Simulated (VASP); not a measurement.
VASP input:

**INCAR**
```
MAGMOM = 3.8 3.8 -0.2 -0.2
EDIFF = 1E-6   ! SCF stop (eV)
ISMEAR = 1   ! Methfessel-Paxton
ALGO = Normal   ! blocked Davidson
ISIF = 3   ! ions, shape and volume
LWAVE = .False.
LREAL = .False.
LASPH = .True.   ! aspherical one-centre terms
METAGGA = R2SCAN
LMAXMIX = 4   ! l cut-off of mixed one-centre charges
SYSTEM = MnAs
IBRION = 2   ! conjugate gradients
EDIFFG = -0.02
LCHARG = .False.
LMIXTAU = .True.
NELM = 100   ! most electronic steps
NSW = 60   ! most ionic steps
PREC = Accurate
SIGMA = 0.1
ENCUT = 400   ! plane-wave cut-off (eV)
ISPIN = 2   ! spin-polarised
LORBIT = 10
```

File KPOINTS:
```
kpoints
0
gamma
9 9 5
0 0 0
```

### POSCAR
```
MnAs
1
    1.8772974959    -3.2515741347    -0.0000000000
    1.8772974959     3.2515741347     0.0000000000
   -0.0000000000    -0.0000000000     5.6716901079
Mn As
2 2
Direct
  1.0000000000   1.0000000000   0.5000000000
  1.0000000000   1.0000000000   0.0000000000
  0.3333330000   0.6666670000   0.2500000000
  0.6666670000   0.3333330000   0.7500000000
```

POTCAR, in this order: Mn_pv As (PBE.64 set). Program: vasp_std.

### Question
Translate this r2SCAN calculation to the unnamed code.

### Answer
One equivalent input (not run):
Unnamed-code input:
```yaml
crystal:
  lattice:
    - [1.8772975, -3.2515741, 0.0000000]
    - [1.8772975, 3.2515741, 0.0000000]
    - [0.0000000, 0.0000000, 5.6716901]
  atoms:
    - { symbol: Mn, position: [1.0000000, 1.0000000, 0.5000000], spin: 3.8 }
    - { symbol: Mn, position: [1.0000000, 1.0000000, 0.0000000], spin: 3.8 }
    - { symbol: As, position: [0.3333330, 0.6666670, 0.2500000], spin: -0.2 }
    - { symbol: As, position: [0.6666670, 0.3333330, 0.7500000], spin: -0.2 }
kpoints:
  mp_grid: { grid: [9, 9, 5] }
hamiltonian:
  xc: r2scan
  pseudopotentials: { kind: paw }
magnetization: { spin_polarized: true }
scf:
  occupations: { method: methfessel_paxton, width: 0.1 }
  max_iter: 100
relax:
  max_steps: 60
  f_tol: 0.02
  cell: {}
output: { forces: true, stress: true, eigenvalues: true }
```
What does not carry over: each code has its own PAW files, so the cut-off isn't converted (ENCUT is set for VASP's; basis.ecutwfc is left out, and the unnamed code then takes the one that its files recommend); the unnamed code stops its SCF on the density residual and VASP on the energy change (EDIFF).

The compound is MnAs in the NiAs type structure. This run relaxes it. Symmetry was kept, so distortions that lower it aren't found. The start is the result of an earlier pass.
